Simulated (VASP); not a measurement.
Enthalpies of AlAs started in several structure types, each of which keeps its space group, in meV/atom over the zinc blende form. Calculation: PBEsol GGA, VASP's PBE PAW potentials (set 64) (plane waves; VASP).

| P (GPa) | rock salt | wurtzite | CsCl type | zinc blende |
|---|---|---|---|---|
| 0 | 200 | 7 | 521 | 0 |
| 5 | 57 | 5 | 350 | 0 |
| 10 | -72 | 5 | 200 | 0 |
| 20 | -304 | 5 | -90 | 0 |
| 30 | -515 | 4 | -354 | 0 |
| 45 | -803 | 4 | -718 | 0 |

### Question
Which of these forms is stable at each pressure?

### Answer
The zinc blende form is lowest at zero pressure; rock salt takes over from zinc blende near 7 GPa (by linear interpolation, static lattice, among these forms alone).

Structures that changed their space group on the way, and pressures that one of them lacks, are left out.
